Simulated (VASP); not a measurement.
A convergence study with VASP on CdTe (zinc blende): one setting is varied, all else stays as given below, so the limit is that of these other settings. ε∞ is the independent-particle value. Its size here is far too high for CdTe, since the coarse Γ-centred mesh gives too much weight to the small direct LDA gap at Γ: only the change with the number of bands is of use, not ε∞ itself.

```yaml
crystal:
  lattice:
    - [0.00000, 3.24000, 3.24000]
    - [3.24000, 0.00000, 3.24000]
    - [3.24000, 3.24000, 0.00000]
  atoms:
    - { symbol: Cd, position: [0.00000, 0.00000, 0.00000] }
    - { symbol: Te, position: [0.25000, 0.25000, 0.25000] }
```

All values below come from LDA (Ceperley-Alder, Perdew-Zunger), VASP's LDA PAW potentials (set 64) (plane waves; VASP). The tightest run used: 550 eV cut-off, 6×6×6 Γ-centred mesh, Gaussian smearing of 0.050 eV, potentials Cd Te.

### Question
The settings run are NBANDS = 10; NBANDS = 11; NBANDS = 13; NBANDS = 17; NBANDS = 25; NBANDS = 41; NBANDS = 73; NBANDS = 137. From which on does the mean ε∞ stay within 0.3  of the tightest run?

### Answer
From NBANDS = 17 on: it is off by 0.15 there and by no more than 0.3 in any finer run, while NBANDS = 13 is off by 0.36.
```json
[
 {"setting": "NBANDS = 10", "mean ε∞": "19.95", "bands": "10", "difference judged ()": "2.50"},
 {"setting": "NBANDS = 11", "mean ε∞": "21.19", "bands": "11", "difference judged ()": "1.26"},
 {"setting": "NBANDS = 13", "mean ε∞": "22.09", "bands": "13", "difference judged ()": "0.36"},
 {"setting": "NBANDS = 17", "mean ε∞": "22.30", "bands": "17", "difference judged ()": "0.15"},
 {"setting": "NBANDS = 25", "mean ε∞": "22.37", "bands": "25", "difference judged ()": "0.08"},
 {"setting": "NBANDS = 41", "mean ε∞": "22.41", "bands": "41", "difference judged ()": "0.04"},
 {"setting": "NBANDS = 73", "mean ε∞": "22.46", "bands": "73", "difference judged ()": "0.00"},
 {"setting": "NBANDS = 137", "mean ε∞": "22.45", "bands": "137", "difference judged ()": "0.00"}
]
```

The compound is CdTe in the zinc blende structure. The cell was not relaxed at this level.
